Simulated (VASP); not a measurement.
Calculation: PBE GGA, VASP's PBE PAW potentials (set 64) (plane waves; VASP).

The input files of a VASP run:

File KPOINTS:
```
Automatic mesh
0
Gamma
6 6 1
0 0 0
```

**INCAR**
```
! general
SYSTEM  = Pd16O
PREC    = Normal
ENCUT   = 400
LREAL   = .FALSE.
LASPH   = .TRUE.

! electronic loop
EDIFF   = 1E-6
NELM    = 100
NELMIN  = 4
ALGO    = Normal
LMAXMIX = 4

! smearing
ISMEAR  = 1
SIGMA   = 0.1

! functional
GGA     = PE

! output
LWAVE   = .FALSE.
LCHARG  = .FALSE.
LORBIT  = 11
LVHAR   = .TRUE.

! other
LDIPOL  = .TRUE.
IDIPOL  = 3
DIPOL   = 0.5 0.5 0.5
```

**POSCAR**
```
Pd16O
1
    5.5764177446     0.0000000000     0.0000000000
    2.7882083655     4.8293196726     0.0000000000
    0.0000000000     0.0000000000    21.0208759327
Pd O
16 1
Direct
  0.9993931232   0.0004204942   0.3391319547
  0.5001863827   0.0004204942   0.3391319547
  0.9989568816   0.5020862369   0.3388543057
  0.5004695970   0.4990608061   0.3387069995
  0.1654187784   0.1691634433   0.4460715356
  0.6683701563   0.1632606874   0.4491284327
  0.1614152885   0.6706237500   0.4492492477
  0.6679619616   0.6706237500   0.4492492477
  0.8369029742   0.3362966267   0.5539673547
  0.3267993991   0.3362966267   0.5539673547
  0.8311081028   0.8377827944   0.5615182499
  0.3319638474   0.8360713053   0.5549004887
  0.9937158621   0.9751375854   0.6596691096
  0.5311465525   0.9751375854   0.6596691096
  0.0233180608   0.4533638785   0.6658081921
  0.4987745450   0.5024509101   0.6593151964
  0.2140984871   0.0718030259   0.7182522661
```

POTCAR, in this order: Pd O (PBE.64 set). Program: vasp_std. Read from the step before: WAVECAR.

The resulting files:

**OUTCAR**
```
 ion  position               nearest neighbor table
   1  0.999  0.000  0.339-   5 2.77   3 2.78   4 2.78   2 2.78   2 2.79   4 2.80   3 2.80   7 2.81
                             6 2.81
   2  0.500  0.000  0.339-   5 2.77   3 2.78   4 2.78   1 2.78   1 2.79   4 2.80   3 2.80   8 2.81
                             6 2.81
   3  0.999  0.502  0.339-   5 2.77   1 2.78   2 2.78   4 2.79   4 2.79   1 2.80   2 2.80   8 2.82
                             7 2.82
   4  0.500  0.499  0.339-   2 2.78   1 2.78   3 2.79   3 2.79   2 2.80   1 2.80   6 2.83   7 2.84
                             8 2.84
   5  0.165  0.169  0.446-  10 2.77   9 2.77   3 2.77   2 2.77   1 2.77   7 2.79   8 2.79   6 2.79
                             6 2.79   7 2.79   8 2.79  12 2.80
   6  0.668  0.163  0.449-   8 2.75   7 2.75   9 2.75  10 2.75   5 2.79   5 2.79   1 2.81   2 2.81
                             8 2.83   7 2.83   4 2.83  11 2.84
   7  0.161  0.671  0.449-  10 2.73   6 2.75  12 2.75   8 2.75   5 2.79   5 2.79   1 2.81   3 2.82
                             8 2.82   6 2.83   4 2.84  11 2.85
   8  0.668  0.671  0.449-   9 2.73   6 2.75  12 2.75   7 2.75   5 2.79   5 2.79   2 2.81   3 2.82
                             7 2.82   6 2.83   4 2.84  11 2.85
   9  0.837  0.336  0.554-   8 2.73  10 2.73  16 2.75   6 2.75   5 2.77  12 2.78  15 2.78  11 2.79
                            11 2.80  12 2.80  13 2.83  10 2.84
  10  0.327  0.336  0.554-   7 2.73   9 2.73  16 2.75   6 2.75   5 2.77  12 2.78  15 2.78  11 2.79
                            11 2.80  12 2.80  14 2.83   9 2.84
  11  0.831  0.838  0.562-  14 2.52  13 2.52   9 2.79  10 2.79  12 2.79  12 2.79   9 2.80  10 2.80
                             6 2.84   8 2.85   7 2.85  15 2.87
  12  0.332  0.836  0.555-  16 2.72  13 2.75  14 2.75   7 2.75   8 2.75  10 2.78   9 2.78  11 2.79
                            11 2.79   5 2.80  10 2.80   9 2.80
  13  0.994  0.975  0.660-  17 1.99  11 2.52  14 2.58  16 2.73  12 2.75  15 2.76   9 2.83  15 2.83
                            16 2.85  14 3.00
  14  0.531  0.975  0.660-  17 1.99  11 2.52  13 2.58  16 2.73  12 2.75  15 2.76  10 2.83  15 2.83
                            16 2.85  13 3.00
  15  0.023  0.453  0.666-  17 2.15  13 2.76  14 2.76  10 2.78   9 2.78  16 2.80  16 2.80  13 2.83
                            14 2.83  11 2.87
  16  0.499  0.502  0.659-  12 2.72  14 2.73  13 2.73   9 2.75  10 2.75  15 2.80  15 2.80  14 2.85
                            13 2.85
  17  0.214  0.072  0.718-  13 1.99  14 1.99  15 2.15
  LATTYP: Found a hexagonal cell.
 ALAT       =     5.5764177022
 C/A-ratio  =     3.7696021093
 Subroutine PRICEL returns:
 Original cell was already a primitive cell.
 Subroutine GETGRP returns: Found  2 space group operations
The static configuration has the point symmetry C_1 .
 The point group associated with its full space group is C_1h.
The dynamic configuration has the point symmetry C_1 .
 Subroutine INISYM returns: Found  2 space group operations
 Subroutine IBZKPT returns following result:
 Found     13 irreducible k-points:

 Following reciprocal coordinates:
            Coordinates               Weight
  0.000000  0.000000  0.000000      1.000000
  0.166667  0.000000  0.000000      4.000000
  0.000000  0.166667  0.000000      2.000000
  0.333333  0.000000  0.000000      4.000000
  0.000000  0.333333  0.000000      2.000000
  0.500000  0.000000  0.000000      2.000000
  0.000000  0.500000  0.000000      1.000000
  0.333333  0.166667  0.000000      2.000000
  0.166667  0.333333  0.000000      4.000000
  0.500000  0.166667  0.000000      4.000000
  0.333333  0.500000  0.000000      4.000000
 -0.166667  0.333333  0.000000      4.000000
 -0.333333  0.333333  0.000000      2.000000
   k-points           NKPTS =     13   k-points in BZ     NKDIM =     13   number of bands    NBANDS=     99
   number of dos      NEDOS =    301   number of ions     NIONS =     17
   total plane-waves  NPLWV =  84672
   dimension x,y,z NGX =    28 NGY =   28 NGZ =  108
   dimension x,y,z NGXF=    56 NGYF=   56 NGZF=  216
   ions per type =              16   1
   PREC   = normal    normal or accurate (medium, high low for compatibility)
   ISTART =      1    job   : 0-new  1-cont  2-samecut
   ICHARG =      0    charge: 1-file 2-atom 10-const
   ISPIN  =      1    spin polarized calculation?
   LNONCOLLINEAR =      F non collinear calculations
   LSORBIT =      F    spin-orbit coupling
   INIWAV =      1    electr: 0-lowe 1-rand  2-diag
...
```

File OSZICAR:
```
       N       E                     dE             d eps       ncg     rms          rms(c)
DAV:   1    -0.849409880394E+02   -0.84941E+02   -0.31197E-01  3780   0.228E+00    0.325E+00
DAV:   2    -0.105632200002E+03   -0.20691E+02   -0.65744E+01  4024   0.450E+01    0.342E+01
DAV:   3    -0.857761700897E+02    0.19856E+02   -0.16498E+01  3659   0.251E+01    0.107E+01
DAV:   4    -0.849286001212E+02    0.84757E+00   -0.24288E+00  2873   0.690E+00    0.333E+00
DAV:   5    -0.848605809726E+02    0.68019E-01   -0.27203E-01  2835   0.270E+00    0.142E+00
DAV:   6    -0.848510292498E+02    0.95517E-02   -0.75809E-02  2838   0.137E+00    0.700E-01
DAV:   7    -0.848486381246E+02    0.23911E-02   -0.15448E-02  2757   0.742E-01    0.282E-01
DAV:   8    -0.848486288461E+02    0.92785E-05   -0.25913E-03  2701   0.312E-01    0.270E-01
DAV:   9    -0.848484760250E+02    0.15282E-03   -0.10397E-03  2739   0.187E-01    0.240E-01
DAV:  10    -0.848483530856E+02    0.12294E-03   -0.33634E-04  2933   0.106E-01    0.198E-01
DAV:  11    -0.848481924386E+02    0.16065E-03   -0.25412E-04  2741   0.853E-02    0.130E-01
DAV:  12    -0.848481133828E+02    0.79056E-04   -0.16600E-04  2950   0.615E-02    0.628E-02
DAV:  13    -0.848481108644E+02    0.25185E-05   -0.77480E-05  2746   0.446E-02    0.403E-02
DAV:  14    -0.848481087797E+02    0.20847E-05   -0.28871E-05  2744   0.363E-02    0.295E-02
DAV:  15    -0.848481095883E+02   -0.80857E-06   -0.12496E-05  2738   0.199E-02    0.244E-02
DAV:  16    -0.848481070205E+02    0.25678E-05   -0.73498E-06  1941   0.154E-02    0.126E-02
DAV:  17    -0.848481069906E+02    0.29879E-07   -0.21366E-06  1565   0.689E-03
   1 F= -.84848107E+02 E0= -.84845160E+02  d E =-.884121E-02
```

### OUTCAR
```
------------------------ aborting loop because EDIFF is reached ----------------------------------------
  FORCE on cell =-STRESS in cart. coord.  units (eV):
  Direction    XX          YY          ZZ          XY          YZ          ZX
  --------------------------------------------------------------------------------------
  Total       -3.8702979     -7.5847892      2.2263761      0.0000008      2.1871215     -0.0000002
  in kB      -10.9537522    -21.4665391      6.3011097      0.0000023      6.1900112     -0.0000006
  external PRESSURE =      -8.7063938 kB  Pullay stress =       0.0000000 kB
  volume of cell :      566.10
      direct lattice vectors                 reciprocal lattice vectors
     5.576417745  0.000000000  0.000000000     0.179326594 -0.103534233  0.000000000
     2.788208366  4.829319673  0.000000000     0.000000000  0.207068504  0.000000000
     0.000000000  0.000000000 21.020875933     0.000000000  0.000000000  0.047571757
 POSITION                                       TOTAL-FORCE (eV/Angst)
 -----------------------------------------------------------------------------------
      5.57421      0.00203      7.12885        -0.009755     -0.024623      0.047394
      2.79042      0.00203      7.12885         0.009755     -0.024623      0.047394
      6.97052      2.42473      7.12301        -0.000000      0.030288      0.068017
      4.18231      2.41012      7.11992        -0.000000      0.055041      0.210903
      1.39411      0.81694      9.37681         0.000000     -0.062245      0.151328
      4.18232      0.78844      9.44107        -0.000000      0.202713     -0.208084
      2.76996      3.23866      9.44361         0.164920     -0.047192     -0.246131
      5.59467      3.23866      9.44361        -0.164920     -0.047192     -0.246131
      5.60459      1.62408     11.64488        -0.304190     -0.072242     -0.069642
      2.76004      1.62408     11.64488         0.304190     -0.072242     -0.069642
      6.97052      4.04592     11.80361         0.000000     -0.508968     -1.407104
      4.18231      4.03766     11.66449         0.000000     -0.027946     -0.522984
      8.26026      4.70925     13.86682         0.911783     -0.052478      1.101975
      5.68078      4.70925     13.86682        -0.911783     -0.052478      1.101975
      1.39410      2.18944     13.99587        -0.000000      0.233353      0.409176
      4.18231      2.42650     13.85938         0.000000     -0.473032      0.114846
      1.39410      0.34676     15.09829        -0.000000      0.943863     -0.483292
 -----------------------------------------------------------------------------------
    total drift:                                0.000040     -0.000119     -0.004325
  FREE ENERGIE OF THE ION-ELECTRON SYSTEM (eV)
  ---------------------------------------------------
  free  energy   TOTEN  =       -84.8481069906 eV

  energy  without entropy=      -84.8392657792  energy(sigma->0) =      -84.84515992

 total charge

# of ion       s       p       d       tot
------------------------------------------
    1        0.454   0.321   8.477   9.252
    2        0.454   0.321   8.477   9.252
    3        0.452   0.320   8.476   9.248
    4        0.437   0.313   8.486   9.237
    5        0.473   0.446   8.438   9.357
    6        0.463   0.434   8.448   9.345
    7        0.464   0.433   8.450   9.348
    8        0.464   0.433   8.450   9.348
    9        0.467   0.450   8.464   9.381
   10        0.467   0.450   8.464   9.381
   11        0.514   0.480   8.461   9.455
   12        0.469   0.456   8.472   9.398
   13        0.510   0.511   8.439   9.461
   14        0.510   0.511   8.439   9.461
   15        0.437   0.387   8.457   9.282
   16        0.430   0.324   8.547   9.301
   17        1.615   3.263   0.000   4.878
--------------------------------------------------
tot          9.082   9.853 135.446 154.381
```
(Selected blocks of OUTCAR.)

The run did not end as a converged relaxation.  At this cut-off the stress carries a Pulay error, which pulls relaxed volumes low.

The cell is a thin slab with vacuum, built from Pd (fcc): (111) face, O adsorbed.
